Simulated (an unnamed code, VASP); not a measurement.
HfTiTe2S2: VASP beside the unnamed code

The input INCAR:

```
PREC = Accurate
ENCUT = 520
EDIFF = 1E-6
ISMEAR = 0
SIGMA = 0.05
LREAL = F
LASPH = T
NELM = 100
ALGO = Fast
ISIF = 2
LWAVE = F
LCHARG = T
LDIPOL = T
IDIPOL = 3
DIPOL = 0.5 0.5 0.406
GGA = PE
IVDW = 12
LELF = T
LVHAR = T
LVACPOTAV = T
NBANDS = 32
```

File KPOINTS:

```
regular mesh
0
Gamma
  9 9 1
```

The input POSCAR:

```
HfTiTe2S2
1.0
    3.6527202394      0.0000000000      0.0000000000
   -1.8263601197      3.1633485202      0.0000000000
    0.0000000000      0.0000000000     23.9947258094
Ti Te Hf S
1 2 1 2
Direct
    0.0000000000      0.0000000000      0.2622203782
    0.3333333333      0.6666666667      0.3368995427
    0.3333333333      0.6666666667      0.1875412137
   -0.1666666667      1.0000000000      0.5492569111
    0.1666666667      1.6666666667      0.6099142756
    0.5000000000      1.3333333333      0.4885995467
```

Input for the unnamed code:

```yaml
crystal:
  lattice:
    - [3.6527202394, 0.0, 0.0]
    - [-1.8263601197, 3.1633485202, 0.0]
    - [0.0, 0.0, 23.9947258094]
  atoms:
    - { symbol: Ti, position: [0.0, 0.0, 0.2622203782] }
    - { symbol: Te, position: [0.3333333333, 0.6666666667, 0.3368995427] }
    - { symbol: Te, position: [0.3333333333, 0.6666666667, 0.1875412137] }
    - { symbol: Hf, position: [-0.1666666667, 1.0, 0.5492569111] }
    - { symbol: S, position: [0.1666666667, 1.6666666667, 0.6099142756] }
    - { symbol: S, position: [0.5, 1.3333333333, 0.4885995467] }
basis:
  ecutwfc: 420
kpoints:
  mp_grid: { grid: [9, 9, 1] }
hamiltonian:
  xc: pbe
  dispersion: d3bj
scf:
  occupations: { method: gaussian, width: 0.05 }
output:
  forces: true
  eigenvalues: true
  write_density: true
  write_potential: true
  elf: true
  volumetric_format: npy
efield:
  axis: 3
  dipole_correction: true
  ramp_width: 0.04
```

Alike in both runs: task single point; functional PBE; dispersion D3(BJ); k mesh 9 × 9 × 1; occupations gaussian, width 0.05 eV; no spin polarisation.

```csv
,VASP,unnamed code
version,VASP 6.6.1,unnamed code
potentials or method,"VASP PAW PBE potentials, release 64 (Ti_sv, Te, Hf_pv, S)","scalar-relativistic, plane waves, PAW"
plane-wave cutoff (eV),520,420
valence electrons in the cell,46,82
```

The unnamed code gave:

| Property | Result |
| --- | --- |
| gap on the k mesh at the Fermi level (eV) | none |
| rms of the force components (eV/Å) | 0.078 |
| work function, face that differs most (eV) | 5.16 |

Question: What did VASP give for the same quantities?

Answer: gap on the k mesh at the Fermi level (eV): none; rms of the force components (eV/Å): 0.096; work function, face that differs most (eV): 5.16.

Atom by atom the forces differ by 0.023 eV/Å (rms over components). A gap of «none» marks a metal or a gap that the smearing closes. With one functional, cell and mesh, what is left measures potentials, basis and numerics. The two sets of potentials don't hold the same shells in valence. The unnamed code warned: «xc_potential_rough_in_thin_density».

The runs have no spin-orbit coupling, so splittings on Hf, Te are missing.

Cost of the runs:

|  | VASP | unnamed code |
| --- | --- | --- |
| wall time | not given | 64 s |
| run on | 1 core | 1 thread |
| processor | Intel Xeon Platinum 8488C (Sapphire Rapids) | Arm Neoverse V2 |
| launch command | `mpirun -np 1 vasp_std > vasp.out` | `dft run input.yaml --threads 1 --pin off --max-ram 3072MiB --backend cpu --events-out ev --progress --plain --runs-dir out` |

Each time is that of a single run on a host shared with other jobs, which can slow it. A time includes anything else that the run computed. The unnamed code was a development build.
